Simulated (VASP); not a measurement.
Given:

```xyz
3
Lattice="3.4746 0.0000 0.0000 -1.7373 3.0091 0.0000 0.0000 0.0000 5.4801" Properties=species:S:1:pos:R:3 pbc="T T T"
Pt     0.0383    -0.0122     0.0062
S      1.7292     1.0051     4.2875
S     -0.0302     2.0161     1.1864
```

All values below come from PBE GGA, VASP's PBE PAW potentials (set 64) (plane waves; VASP 6.6.1). Settings: 300 eV cut-off, 7×7×4 Γ-centred mesh, Fermi-Dirac smearing of 0.010 eV, potentials Pt S.

Q: The ions are relaxed. Give the cell that the relaxation ends in.

A: 
```xyz
3
Lattice="3.4746 0.0000 0.0000 -1.7373 3.0091 0.0000 0.0000 0.0000 5.4801" Properties=species:S:1:pos:R:3 pbc="T T T"
Pt     3.4734     0.0001     0.0002
S      1.7379     1.0038     4.2075
S      0.0006     2.0052     1.2724
```
Space group P-3m1 (164), at a tolerance of 0.03 Å.

Q: How much energy does the relaxation gain?

A: The energy (σ→0) changes by -49.2 meV/atom, in 4 ionic steps.

The structure comes from a computed database's PtS2 entry; how it stands against other phases isn't given here. In the starting cell atoms are displaced from their ideal sites. This run relaxes the ions in a fixed cell. The run is one of a series of settings (EDIFFG = -0.1, IBRION = 2, NSW = 50 against the base run), some of them coarse on purpose.
